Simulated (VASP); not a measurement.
Output of a VASP run:

OSZICAR:
```
       N       E                     dE             d eps       ncg     rms          rms(c)
DAV:   1     0.246750962229E+03    0.24675E+03   -0.21947E+04 18928   0.139E+03
DAV:   2    -0.634388675166E+02   -0.31019E+03   -0.30318E+03 23716   0.383E+02
DAV:   3    -0.780513461949E+02   -0.14612E+02   -0.14575E+02 21540   0.807E+01
DAV:   4    -0.782374008503E+02   -0.18605E+00   -0.18575E+00 22880   0.990E+00
DAV:   5    -0.782406074555E+02   -0.32066E-02   -0.32039E-02 21912   0.115E+00    0.885E+01
DAV:   6    -0.678644214149E+02    0.10376E+02   -0.58237E+01 20600   0.445E+01    0.708E+01
DAV:   7    -0.675909230091E+02    0.27350E+00   -0.29853E+00 22580   0.122E+01    0.396E+01
DAV:   8    -0.675386498008E+02    0.52273E-01   -0.24317E-01 20132   0.395E+00    0.136E+01
DAV:   9    -0.675202580686E+02    0.18392E-01   -0.80898E-02 22252   0.175E+00    0.146E+00
DAV:  10    -0.675154564717E+02    0.48016E-02   -0.97263E-03 20020   0.747E-01    0.719E-01
DAV:  11    -0.675154996039E+02   -0.43132E-04   -0.13082E-03 23304   0.229E-01    0.664E-02
DAV:  12    -0.675154964328E+02    0.31711E-05   -0.62935E-05 21820   0.560E-02    0.294E-02
DAV:  13    -0.675154989357E+02   -0.25029E-05   -0.26882E-06 20712   0.142E-02    0.927E-03
DAV:  14    -0.675154992062E+02   -0.27053E-06   -0.53713E-07 10852   0.552E-03
   1 F= -.67515499E+02 E0= -.67515499E+02  d E =-.147348E-89  mag=    -0.0000     0.0000     0.0000
```

**OUTCAR**
```
------------------------ aborting loop because EDIFF is reached ----------------------------------------
  FORCE on cell =-STRESS in cart. coord.  units (eV):
  Direction    XX          YY          ZZ          XY          YZ          ZX
  --------------------------------------------------------------------------------------
  Total       -3.8266431     -6.4634567     -5.4505743      0.0173347     -0.1502131     -0.4941106
  in kB      -93.6407781   -158.1655501   -133.3795705      0.4241922     -3.6758245    -12.0912517
  external PRESSURE =    -128.3952995 kB  Pullay stress =       0.0000000 kB
  volume of cell :       65.47
      direct lattice vectors                 reciprocal lattice vectors
     3.558020000  0.000000000  0.000000000     0.281055194  0.000000000  0.000000000
     0.000000000  3.558020000  0.000000000     0.000000000  0.281055194  0.000000000
     0.000000000  0.000000000  5.171860000     0.000000000  0.000000000  0.193354035
 POSITION                                       TOTAL-FORCE (eV/Angst)
 -----------------------------------------------------------------------------------
      1.74253      1.77560      2.60774         0.578353      0.084089     -1.104246
      3.55405      3.55310      5.16389         0.219878      0.181043      0.845101
      0.01554      1.78043      3.58040        -0.665124     -0.060948      0.719867
      0.02326      1.80018      1.04506        -0.089185     -0.396505     -0.616253
      1.78990      3.54289      4.16394        -0.183814      0.098367     -0.394848
      1.76978      0.00087      1.54049         0.139892      0.093954      0.550378
 -----------------------------------------------------------------------------------
    total drift:                                0.001449     -0.000209      0.000038
  FREE ENERGIE OF THE ION-ELECTRON SYSTEM (eV)
  ---------------------------------------------------
  free  energy   TOTEN  =       -67.5154992062 eV

  energy  without entropy=      -67.5154992062  energy(sigma->0) =      -67.51549921

 total charge

# of ion       s       p       d       tot
------------------------------------------
    1        0.320   6.674   1.526   8.520
    2        0.318   6.666   1.512   8.496
    3        1.577   3.559   0.000   5.136
    4        1.575   3.540   0.000   5.115
    5        1.576   3.555   0.000   5.131
    6        1.575   3.539   0.000   5.113
--------------------------------------------------
tot          6.941  27.532   3.038  37.512

 magnetization (x)

# of ion       s       p       d       tot
------------------------------------------
    1        0.000   0.000  -0.000   0.000
    2        0.000  -0.000  -0.000  -0.000
    3        0.000   0.000   0.000   0.000
    4       -0.000   0.000   0.000   0.000
    5        0.000   0.000   0.000   0.000
    6        0.000   0.000   0.000   0.000
--------------------------------------------------
tot          0.000   0.000  -0.000   0.000

 magnetization (y)

# of ion       s       p       d       tot
------------------------------------------
    1        0.000   0.000  -0.000   0.000
    2       -0.000  -0.000  -0.000  -0.000
    3       -0.000   0.000   0.000   0.000
    4       -0.000   0.000   0.000   0.000
    5       -0.000   0.000   0.000  -0.000
    6        0.000   0.000   0.000   0.000
--------------------------------------------------
tot         -0.000   0.000  -0.000   0.000

 magnetization (z)

# of ion       s       p       d       tot
...
```
(Selected blocks of OUTCAR.)

**POSCAR**
```
HfO2
1
    3.5580200000     0.0000000000     0.0000000000
    0.0000000000     3.5580200000     0.0000000000
    0.0000000000     0.0000000000     5.1718600000
Hf O
2 4
Direct
  0.4897460000   0.4990420000   0.5042170000
 -0.0011160000  -0.0013840000  -0.0015410000
  0.0043670000   0.5003990000   0.6922850000
  0.0065360000   0.5059500000   0.2020660000
  0.5030600000  -0.0042520000   0.8051150000
  0.4974060000   0.0002450000   0.2978590000
```

Task: Reconstruct the remaining input files.

Result: Several could match; the one computed here: the input of the run itself, LDA (Ceperley-Alder, Perdew-Zunger) with spin-orbit coupling, plane waves, VASP's LDA PAW potentials (set 64).

**KPOINTS**
```
Automatic mesh
0
Gamma
6 6 5
0 0 0
```

**INCAR**
```
ALGO = Normal
EDIFF = 1E-6
ENCUT = 400
GGA_COMPAT = .FALSE.
ISIF = 2
ISMEAR = 0
LASPH = .TRUE.
LCHARG = .FALSE.
LMAXMIX = 6
LNONCOLLINEAR = .TRUE.
LORBIT = 11
LREAL = .FALSE.
LSORBIT = .TRUE.
LWAVE = .FALSE.
MAGMOM = 18*0.0
NELM = 100
PREC = Accurate
SIGMA = 0.01
SYSTEM = HfO2
```

POTCAR, in this order: Hf_pv O (LDA.64 set). Program: vasp_ncl.

At this cut-off the stress carries a Pulay error, which pulls relaxed volumes low.

The structure comes from a computed database's HfO2 entry; how it stands against other phases isn't given here. The cell was not relaxed at this level, atoms are displaced from their ideal sites. The run is one of a series of settings (GGA removed, GGA_COMPAT = .FALSE., LNONCOLLINEAR = .TRUE., LSORBIT = .TRUE., MAGMOM = 0.0 0.0 0.0 0.0 0.0 0.0 0.0 0.0 0.0 0.0 0.0 0.0 0.0 0.0 0.0 0.0 0.0 0.0, POTCAR Hf_pv O (LDA.64 set), program vasp_ncl against the base run), some of them coarse on purpose.
